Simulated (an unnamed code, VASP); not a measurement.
# Cross-check of BiN between VASP and the unnamed code

Wanted: the spread between two codes on one cell, functional and k mesh. The cell is invented: As first built, before any earlier steps moved the atoms (in the runner's words): it takes the LuN structure with some of its atoms replaced by other elements, volume scaled by an estimate. It may not be a known or stable phase. The cell is taken from a series of VASP runs on this material, whose earlier steps may have relaxed, scaled or displaced it; both programs get it as it stands. Other levels of theory on this material are compared in a session of their own.

Main program and level: unnamed code; plane waves, with VASP 6.6.1 beside it; band structure at PBEsol, band structure at r2SCAN and band structure at r2SCAN, spin-orbit coupling.

## (1) Starting point

It takes space group Fm-3m (No. 225, cubic). Conventional cell: a = 5.147 Å, b = 5.147 Å, c = 5.147 Å, α = 90.00°, β = 90.00°, γ = 90.00°. Nearest to Bi lie 6 N at 2.57 Å. N has 6 Bi at 2.57 Å nearest. As first built, before any earlier steps moved the atoms (in the runner's words): sites of the LuN structure (space group 225) filled with other elements, volume scaled by an estimate. Farther neighbours and most contacts between anions are not listed.

## (2) the unnamed code: band structure, PBEsol

The unnamed code runs on its default PAW (the set named soft_2) files.

Levels along a path test the potential and the projectors away from the mesh points.

input.yaml reads:

```yaml
crystal:
  lattice:
    - [0.0, 2.5735446719, 2.5735446719]
    - [2.5735446719, 0.0, 2.5735446719]
    - [2.5735446719, 2.5735446719, 0.0]
  atoms:
    - { symbol: Bi, position: [0.0, 0.0, 0.0] }
    - { symbol: "N", position: [0.5, 0.5, 0.5] }
hamiltonian:
  xc: pbesol
  pseudopotentials: { kind: paw }
kpoints:
  mp_grid: { grid: [5, 5, 5] }
  band_path:
    path:
      - [0.0, 0.0, 0.0]
      - [0.16667, 0.0, 0.16667]
      - [0.33333, 0.0, 0.33333]
      - [0.5, 0.0, 0.5]
      - [0.5, 0.08333, 0.58333]
      - [0.5, 0.18333, 0.68333]
      - [0.5, 0.25, 0.75]
      - [0.45, 0.3, 0.75]
      - [0.40833, 0.34167, 0.75]
      - [0.35, 0.35, 0.7]
      - [0.225, 0.225, 0.45]
      - [0.075, 0.075, 0.15]
      - [0.03333, 0.03333, 0.03333]
      - [0.23333, 0.23333, 0.23333]
      - [0.4, 0.4, 0.4]
      - [0.51667, 0.46667, 0.51667]
      - [0.55833, 0.38333, 0.55833]
      - [0.60833, 0.28333, 0.60833]
      - [0.60833, 0.25, 0.64167]
      - [0.55833, 0.25, 0.69167]
      - [0.51667, 0.25, 0.73333]
      - [0.5, 0.3, 0.7]
      - [0.5, 0.38333, 0.61667]
      - [0.5, 0.45, 0.55]
      - [0.5, 0.48333, 0.51667]
      - [0.475, 0.475, 0.55]
      - [0.425, 0.425, 0.65]
      - [0.38333, 0.38333, 0.73333]
      - [0.59167, 0.18333, 0.59167]
      - [0.55, 0.1, 0.55]
      - [0.5, 0.0, 0.5]
    npoints: 1
scf:
  occupations: { method: gaussian, width: 0.02 }
  n_extra_bands: 7
output:
  forces: true
  stress: true
  eigenvalues: true
```

Command:

```
$ dft run input.yaml --threads 2 --pin off --max-ram 4608MiB --backend cpu --events-out ev --progress --plain --runs-dir out
```

Numbers of over 12 decimals in the logs are rounded to 6 here.

Log:

```text
scf.n_extra_bands = 7 over 10 filled bands (N_el = 20.0): the run solves 17 bands
Engine: dft, aarch64-unknown-linux-gnu
Pseudopotentials: kind: paw
Pseudopotential: Bi, paw, valence charge 15, recommended cutoff 420 eV (normal), Bi.paw
Pseudopotential: N, paw, valence charge 5, recommended cutoff 420 eV (normal), N.paw
Functional definition: PBEsol
  exchange = pbesol_x
  correlation = pbesol_c
Crystal: 2 atoms, lattice volume = 34.090 Å³
Basis set: ecut = 420 eV, 645 PW (Γ), exchange–correlation on 50×50×50 points (8 copies of the dense FFT grid, shifted against one another)
Bands: 17, of which v1, the nominal top of the filled ones, is band 10 counted from 1 (9 counted from 0)
Symmetry: 48 space group operations
Space group: Fm-3m (ITA 225), of the structure as read, at distance tolerance 3.2e-5 Å
k-points: 10 of 125
Non-local potential: Bi, projectors of the file, l = 0: 2, l = 1: 2, l = 2: 2, l = 3: 2
Non-local potential: N, projectors of the file, l = 0: 2, l = 1: 2, l = 2: 1
PAW form: soft (Blöchl's): semilocal exchange-correlation on the pseudo side does not see the compensation charge
PAW frozen core: Bi, regenerated for the run's functional, and the local potential with it (the file was generated under x = pbe(κ = 0.804, μ = 0.219515), c = pbe(β = 0.066725))
PAW frozen core: N, regenerated for the run's functional, and the local potential with it (the file was generated under x = pbe(κ = 0.804, μ = 0.219515), c = pbe(β = 0.066725))
PAW one-centre angular grid: Bi, 590 points (default); XC on 64 Gauss nodes
PAW one-centre angular grid: N, 110 points (default); XC on 64 Gauss nodes
Initial density: superposition of atomic densities (neutral atoms: chi_scale 0, normalization atom), corrected by the library's trained network
Initial wavefunctions: pseudopotential atomic-orbital guess
Functional: x = pbesol(κ = 0.804, μ = 0.123457), c = pbesol(β = 0.046)
SCF iter   1: F=—  HF=-12619.248275 eV  |F-HF|=—  |Δ(HF+E_count)|=         —  Δρ=1.83e-2  dr2=1.44e-1  ethr=1.77e-3  ⟨swp⟩=5.9  Hψ=832  notcnv=0
preconditioner: auto → none  [insulator: Δε(μ)=0.641 eV  Ē_g=23.235 eV  σ=0.020 eV  W_gap=1.00  n_scr=14 (ndim 8)  ℏωp=28.4 eV  f_vac=0.000  D(μ)=0.00/eV (n_scr^D=0)  ε∞_Penn≈2.5]
SCF iter   2: F=—  HF=-12619.223215 eV  |F-HF|=—  |Δ(HF+E_count)|=   2.51e-2  Δρ=8.00e-3  dr2=3.06e-2  ethr=7.21e-4  ⟨swp⟩=1.8  Hψ=275  notcnv=0  defer=3
SCF iter   3: F=—  HF=-12619.216979 eV  |F-HF|=—  |Δ(HF+E_count)|=   6.24e-3  Δρ=7.70e-4  dr2=1.64e-4  ethr=1.53e-4  ⟨swp⟩=2.1  Hψ=206  notcnv=0  defer=20
SCF iter   4: F=—  HF=-12619.217021 eV  |F-HF|=—  |Δ(HF+E_count)|=   4.19e-5  Δρ=1.14e-4  dr2=3.61e-6  ethr=8.22e-7  ⟨swp⟩=2.4  Hψ=190  notcnv=0  defer=25
SCF iter   5: F=—  HF=-12619.217032 eV  |F-HF|=—  |Δ(HF+E_count)|=   1.09e-5  Δρ=2.40e-5  dr2=1.04e-7  ethr=1.81e-8  ⟨swp⟩=2.0  Hψ=236  notcnv=0  defer=25
SCF iter   6: F=-12619.217032 eV  HF=-12619.217032 eV  |F-HF|=6.87e-9  |Δ(HF+E_count)|=   3.45e-8  Δρ=5.31e-6  dr2=6.68e-9  ethr=5.00e-10  ⟨swp⟩=9.9  Hψ=877  notcnv=0
SCF 1 converged in 6 iterations: F = -12619.217032 eV  dr2 = 6.68e-9
  greatest PAW one-centre occupation: 0.991 electrons in one spin orbital (limit 2), on the Bi atom at site 0 (counted from 0), in its partial waves of l = 2
NSCF: frozen V_eff on 31 k-points
SCF converged after 6 iterations
Free energy (F): -12619.217032 eV
Harris-Foulkes:  -12619.217032 eV  (|F-HF|=6.87e-9)
Internal energy: -12619.217032 eV  (E = F + TS)
E sigma→0 (E₀):  -12619.217032 eV
Fermi energy:    12.990242 eV
--- Per-component energies (eV) ---
  E_band       = -41.240251
  E_kinetic    = 426.151070
  E_local      = -1414.972886  (includes V_loc(G=0)·N_el)
  E_nonlocal   = 611.112272
  E_hartree    = 430.836019
  E_xc         = -209.726285
  E_vxc        = -219.871679  (∫ρ·V_xc dr)
  E_paw        = -10630.741803  (= ΣΔE_a)
  E_vpaw       = -305.327601  (= ΣTr[D̂ρ^β])
  E_aug_tail   = -0.000377  (compensation charges beyond the density's cutoff)
  E_ewald      = -1831.992893
  E_core_change = 0.117851  (= ΣΔE_core)
  E_smearing   = -0.000000  (= −TS)
  E_closure    = 0.000000  (closes the sum)
  Σ components = -12619.217032   (vs F -12619.217032, Δ=0.00e0)
--- Forces (eV/Å), atoms counted from 1 ---
  atom   1  Bi    -0.00000000     0.00000000     0.00000000
  atom   2  N      0.00000000    -0.00000000     0.00000000
  max |Σ_I F_I| component: 1.33e-29 eV/Å
--- Stress (GPa, compression-positive) ---
       -5.542085      -0.000000       0.000000
        0.000000      -5.542085      -0.000000
        0.000000       0.000000      -5.542085
  P = ⅓ Tr σ = -5.5421 GPa (-55.421 kbar)
--- Band table (eV; the first three rows and the last of 10) ---
  k-point 0: bands = [... 6 lower, 5.3848, 10.5225, 10.5225, 10.5225, 18.8289, 18.8289, 18.8289, 21.5643, ... 3 higher]
  k-point 1: bands = [... 6 lower, 4.1598, 10.6750, 10.6750, 11.1553, 15.7956, 17.2571, 17.2571, 20.4952, ... 3 higher]
  k-point 2: bands = [... 6 lower, 1.8341, 11.0262, 11.0262, 11.7133, 13.5544, 15.4234, 15.4234, 21.2562, ... 3 higher]
  k-point 9: bands = [... 6 lower, 2.4247, 7.7538, 7.7744, 11.6587, 14.8797, 16.9268, 17.0846, 21.7266, ... 3 higher]
```

The job ended after 0.6 s (2 threads of Arm Neoverse V2, shared host; peak memory 0.27 GiB).

In the SCF lines HF is the Harris–Foulkes energy and dr2 the Hartree energy of the density residual, in eV; the loop may stop once dr2 is under the threshold and the program's other checks hold. Hψ counts applications of the Hamiltonian.

## (3) VASP: band structure, PBEsol

The same cell, functional, mesh and smearing now go to VASP, with its own data sets and cutoff.

Lines of VASP's logs that name or quote its potential files are left out.

INCAR reads:

```
SYSTEM = BiN
PREC = Accurate
ENCUT = 520
EDIFF = 1E-06
NELM = 100
ISMEAR = 0
SIGMA = 0.02
LREAL = .FALSE.
ALGO = Normal
GGA = PS
NBANDS = 22
LORBIT = 11
LWAVE = .FALSE.
LCHARG = .FALSE.
KPAR = 4
```

POSCAR reads:

```
BiN
1.0
    0.0000000000      2.5735446719      2.5735446719
    2.5735446719      0.0000000000      2.5735446719
    2.5735446719      2.5735446719      0.0000000000
Bi N
1 1
Direct
    0.0000000000      0.0000000000      0.0000000000
    0.5000000000      0.5000000000      0.5000000000
```

KPOINTS reads:

```
Automatic mesh
0
Gamma
5 5 5
0 0 0
```

KPOINTS_OPT reads:

```
Line mode
16
Line-mode
Reciprocal
  0.00000000   0.00000000   0.00000000 GAMMA
  0.50000000   0.00000000   0.50000000 X

  0.50000000   0.00000000   0.50000000 X
  0.50000000   0.25000000   0.75000000 W

  0.50000000   0.25000000   0.75000000 W
  0.37500000   0.37500000   0.75000000 K

  0.37500000   0.37500000   0.75000000 K
  0.00000000   0.00000000   0.00000000 GAMMA

  0.00000000   0.00000000   0.00000000 GAMMA
  0.50000000   0.50000000   0.50000000 L

  0.50000000   0.50000000   0.50000000 L
  0.62500000   0.25000000   0.62500000 U

  0.62500000   0.25000000   0.62500000 U
  0.50000000   0.25000000   0.75000000 W

  0.50000000   0.25000000   0.75000000 W
  0.50000000   0.50000000   0.50000000 L

  0.50000000   0.50000000   0.50000000 L
  0.37500000   0.37500000   0.75000000 K

  0.62500000   0.25000000   0.62500000 U
  0.50000000   0.00000000   0.50000000 X
```

PAW data sets: Bi_d and N (PBE family, release 64).

Command:

```
$ mpirun -np 4 vasp_std
```

Log:

```text
[banner, memory and clock lines left out]
running    4 mpi-ranks, on    1 nodes
 distrk:  each k-point on    1 cores,    4 groups
 distr:  one band on    1 cores,    1 groups

 POSCAR found type information on POSCAR BiN
 POSCAR found :  2 types and       2 ions
|                                                                             |
|               ----> ADVICE to this user running VASP <----                  |
|                                                                             |
|     You enforced a specific xc type in the INCAR file but a different       |
|     [... a line on the potential file left out ...]
|     I HOPE YOU KNOW WHAT YOU ARE DOING!                                     |
|                                                                             |

 LDA part: xc-table for (Slater+PW92), standard interpolation
 POSCAR, INCAR and KPOINTS ok, starting setup
 FFT: planning ... GRIDC
 FFT: planning ... GRID_SOFT
 FFT: planning ... GRID
 WAVECAR not read
 entering main loop
       N       E                     dE             d eps       ncg     rms          rms(c)
DAV:   1     0.184681966530E+03    0.18468E+03   -0.10233E+04   462   0.112E+03
DAV:   2     0.171554710824E+01   -0.18297E+03   -0.17281E+03   480   0.357E+02
DAV:   3    -0.130690817101E+02   -0.14785E+02   -0.14667E+02   500   0.900E+01
DAV:   4    -0.134162986597E+02   -0.34722E+00   -0.34701E+00   540   0.137E+01
DAV:   5    -0.134259661466E+02   -0.96675E-02   -0.96668E-02   606   0.222E+00    0.749E+00
DAV:   6    -0.119537403136E+02    0.14722E+01   -0.13849E+01   664   0.162E+01    0.425E+00
DAV:   7    -0.116758743109E+02    0.27787E+00   -0.13628E+00   540   0.513E+00    0.162E+00
DAV:   8    -0.117007233355E+02   -0.24849E-01   -0.38994E-01   512   0.316E+00    0.213E+00
DAV:   9    -0.116591264582E+02    0.41597E-01   -0.86573E-02   530   0.140E+00    0.359E-01
DAV:  10    -0.116592122102E+02   -0.85752E-04   -0.21705E-03   524   0.288E-01    0.218E-01
DAV:  11    -0.116591835695E+02    0.28641E-04   -0.31609E-04   558   0.101E-01    0.221E-02
DAV:  12    -0.116591856702E+02   -0.21007E-05   -0.27991E-05   494   0.309E-02    0.189E-02
DAV:  13    -0.116591838984E+02    0.17718E-05   -0.18781E-06   498   0.107E-02    0.548E-03
DAV:  14    -0.116591838946E+02    0.38381E-08   -0.55169E-07   316   0.375E-03
   1 F= -.11659184E+02 E0= -.11659184E+02  d E =-.903716E-47
 Start KPOINTS_OPT (optional k-point list driver)
k-point batch [1-10\160]
       N       E                     dE             ncg
DAV:   1     0.831610679262E+03   -0.14392E+04      440
DAV:   2    -0.104357183989E+04   -0.18752E+04      478
DAV:   3    -0.119992017976E+04   -0.15635E+03      500
DAV:   4    -0.120366695283E+04   -0.37468E+01      520
DAV:   5    -0.120376479591E+04   -0.97843E-01      578
DAV:   6    -0.120376761968E+04   -0.28238E-02      576
DAV:   7    -0.120376771080E+04   -0.91122E-04      586
DAV:   8    -0.120376771239E+04   -0.15908E-05      420
DAV:   9    -0.120376771244E+04   -0.44234E-07      352
[...]
k-point batch [151-160\160]
       N       E                     dE             ncg
DAV:   1     0.609101250252E+03   -0.74655E+04      446
DAV:   2    -0.117424705919E+04   -0.17833E+04      502
DAV:   3    -0.131808028790E+04   -0.14383E+03      544
DAV:   4    -0.132127182407E+04   -0.31915E+01      570
DAV:   5    -0.132134917386E+04   -0.77350E-01      574
DAV:   6    -0.132135234172E+04   -0.31679E-02      580
DAV:   7    -0.132135253681E+04   -0.19509E-03      616
DAV:   8    -0.132135253744E+04   -0.62319E-06      508
```

Parts of OUTCAR (step 3):

```text
ion  position               nearest neighbor table
   1  0.000  0.000  0.000-   2 2.57   2 2.57   2 2.57   2 2.57   2 2.57   2 2.57
   2  0.500  0.500  0.500-   1 2.57   1 2.57   1 2.57   1 2.57   1 2.57   1 2.57

  LATTYP: Found a face centered cubic cell.
 ALAT       =     5.1470893438

 Subroutine GETGRP returns: Found 48 space group operations
 (whereof 48 operations were pure point group operations)

The static configuration has the point symmetry O_h .

 Found     10 irreducible k-points:

   k-points           NKPTS =     10   k-points in BZ     NKDIM =     10   number of bands    NBANDS=     22

   dimension x,y,z NGX =    28 NGY =   28 NGZ =   28
   dimension x,y,z NGXF=    56 NGYF=   56 NGZF=   56

   ENCUT  =  520.0 eV  38.22 Ry    6.18 a.u.   6.77  6.77  6.77*2*pi/ulx,y,z

   NELECT =      20.0000    total number of electrons

 k-points in reciprocal lattice and weights: Automatic mesh
   0.00000000  0.00000000  0.00000000       0.008
   0.20000000  0.00000000  0.00000000       0.064
   0.40000000  0.00000000  0.00000000       0.064
   0.20000000  0.20000000  0.00000000       0.048
   0.40000000  0.20000000  0.00000000       0.192
  -0.40000000  0.20000000  0.00000000       0.192
  -0.20000000  0.20000000  0.00000000       0.096
   0.40000000  0.40000000  0.00000000       0.048
  -0.40000000  0.40000000  0.00000000       0.096
  -0.40000000  0.40000000  0.20000000       0.192

 average (electrostatic) potential at core
       1-102.3183       2 -59.9879

 E-fermi :   8.6137

 k-point     1 :       0.0000    0.0000    0.0000
  band No.  band energies     occupation
    ...
      6      -7.7676      2.00000
      7       1.2366      2.00000
      8       6.3860      2.00000
      9       6.3860      2.00000
     10       6.3860      2.00000
     11      14.6859      0.00000
     12      14.6859      0.00000
     13      14.6859      0.00000
     14      17.4446      0.00000
     15      17.9219      0.00000
    ...

 k-point     2 :       0.2000    0.0000    0.0000
  band No.  band energies     occupation
    ...
      6      -7.1955      2.00000
      7       0.0128      2.00000
      8       6.5385      2.00000
      9       6.5385      2.00000
     10       7.0166      2.00000
     11      11.6519      0.00000
     12      13.1140      0.00000
     13      13.1140      0.00000
     14      16.3620      0.00000
     15      19.0358      0.00000
    ...

 k-point     3 :       0.4000    0.0000    0.0000
  band No.  band energies     occupation
    ...
      6      -5.6912      2.00000
      7      -2.3149      2.00000
      8       6.8895      2.00000
      9       6.8895      2.00000
     10       7.5735      2.00000
     11       9.4083      0.00000
     12      11.2802      0.00000
     13      11.2802      0.00000
     14      17.1195      0.00000
     15      21.4382      0.00000
    ...

  Total       -1.1782055     -1.1782055     -1.1782055      0.0000000      0.0000000      0.0000000
  in kB      -55.3740748    -55.3740748    -55.3740748      0.0000000      0.0000000      0.0000000
  external PRESSURE =     -55.3740748 kB  Pullay stress =       0.0000000 kB

  energy-cutoff  :      520.00
  volume of cell :       34.09
      direct lattice vectors                 reciprocal lattice vectors
     0.000000000  2.573544672  2.573544672    -0.194284562  0.194284562  0.194284562
     2.573544672  0.000000000  2.573544672     0.194284562 -0.194284562  0.194284562
     2.573544672  2.573544672  0.000000000     0.194284562  0.194284562 -0.194284562

 POSITION                                       TOTAL-FORCE (eV/Angst)
 -----------------------------------------------------------------------------------
      0.00000      0.00000      0.00000         0.000000      0.000000      0.000000
      2.57354      2.57354      2.57354        -0.000000     -0.000000     -0.000000
 -----------------------------------------------------------------------------------
    total drift:                                0.000000      0.000000      0.000000

  FREE ENERGIE OF THE ION-ELECTRON SYSTEM (eV)
  ---------------------------------------------------
  free  energy   TOTEN  =       -11.6591838946 eV

  energy  without entropy=      -11.6591838946  energy(sigma->0) =      -11.65918389

 total charge
# of ion       s       p       d       tot
------------------------------------------
    1        1.613   0.999   9.993  12.605
    2        1.306   2.200   0.000   3.505
--------------------------------------------------
tot          2.918   3.199   9.993  16.110

[... 3 further parts left out ...]
```

Off the labelled points, the distance between valence and conduction band changes from one point of the path to the next by more than its own size. This is read as a crossing, and the least sampled distance of 0.07 eV as a residue of the sampling; a gap narrower than this sampling can resolve is not excluded. At this level the cell is under a tension of 5.5 GPa, so at these settings it is away from equilibrium.

## (4) Differences

Known differences besides the potentials themselves: the cutoff is 420 eV in the unnamed code and 520 eV in VASP; the unnamed code makes its cores anew for this functional, VASP keeps those of its PBE data sets; VASP leaves aspherical gradient terms in its spheres out (LASPH is not set), the unnamed code keeps them. Total energies have different zeros and are not compared.

The two programs side by side:

```
                                        quantity  unnamed  VASP  difference
                                  pressure (GPa)   -5.54  -5.54        0.00
pressure without the unnamed code's Pulay correction (GPa)   -5.84  -5.54       -0.30
                   gap over the path points (eV)   0.077  0.071      +0.007
```

Levels at points of the path, from each program's valence-band top (eV; 4 filled, then empty):

```
k (reciprocal lattice)                                  unnamed                                     VASP
     0.000 0.000 0.000   -7.18 -2.04 -2.04 -2.04 6.27 6.27 6.27   -7.19 -2.04 -2.04 -2.04 6.26 6.26 6.26
     0.167 0.000 0.167   -8.08 -2.50 -2.50 -0.72 2.66 5.59 5.59   -8.09 -2.50 -2.50 -0.72 2.66 5.59 5.59
     0.333 0.000 0.333   -8.98 -3.80 -3.42 -3.42 3.56 5.16 5.63   -8.99 -3.80 -3.42 -3.42 3.55 5.17 5.62
     0.500 0.000 0.500   -8.82 -6.62 -3.87 -3.87 4.67 4.94 5.90   -8.84 -6.62 -3.86 -3.86 4.67 4.94 5.90
     0.500 0.083 0.583   -9.17 -6.48 -4.11 -3.19 4.47 4.87 5.17   -9.19 -6.48 -4.11 -3.19 4.47 4.87 5.17
     0.500 0.183 0.683   -9.86 -5.95 -4.86 -1.34 3.17 4.38 4.66   -9.88 -5.94 -4.85 -1.34 3.16 4.38 4.66
     0.500 0.250 0.750  -10.04 -5.43 -5.43 -0.53 2.31 4.49 4.49  -10.06 -5.43 -5.43 -0.53 2.30 4.49 4.49
     0.450 0.300 0.750  -10.05 -5.78 -4.73 -1.09 2.72 4.46 4.60  -10.07 -5.77 -4.73 -1.09 2.72 4.46 4.59
     0.408 0.342 0.750  -10.08 -5.94 -3.83 -2.06 3.17 4.65 4.67  -10.09 -5.94 -3.83 -2.06 3.17 4.65 4.67
     0.350 0.350 0.700  -10.35 -5.71 -2.88 -2.38 2.83 4.44 4.57  -10.37 -5.71 -2.88 -2.39 2.82 4.44 4.56
```

Among the levels compared at these points, filled levels agree within 18 meV and empty ones within 8 meV. The unnamed code's pressure holds a Pulay correction of 0.29 GPa; VASP's holds none.

[end of part 1 of 2]

[Lines on the potential files, build, host, timing and source positions are cut from VASP's logs without a mark.]

[Logs are printed without paths, hosts, clocks, repeated set-up lines and the standing remarks that a program may print on its own settings, such as how far it seeks lower states.]

[Hosts, paths, dates, database ids (printed as entryN), source tags and the programs' standing remarks are cut or masked in the printed files.]
